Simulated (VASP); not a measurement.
Gap of GaAs–GaP alloys in 16-atom cells, x being the share of GaP; each cell is relaxed with PBE and its gap taken from mBJ (TB09) in VASP (PAW), on the k-mesh of the cell's folded zone, which can miss an indirect minimum and then reads high; PBE's lattice is too wide, which lowers direct gaps. Up to two random arrangements are averaged for each x, so ordering effects are part of the numbers. Spin-orbit coupling is left out.

```tsv
x	gap (eV)
0	1.230
0.25	1.561
0.375	1.677
0.5	1.832
0.625	1.969
0.75	2.091
0.875	2.258
1	2.476
```

### Question
Fit E(x) = (1 − x)E(0) + xE(1) − b x(1 − x) and predict the gap at x = 0.125.

### Answer
Least squares over the inner rows gives b = 0.14 eV, and so 1.386 − 0.14 × 0.1094 = 1.37 eV. The run gave 1.39 eV, +0.02 eV from the curve.

Runs of the series that failed, ran out of time, didn't relax or are held back are left out.
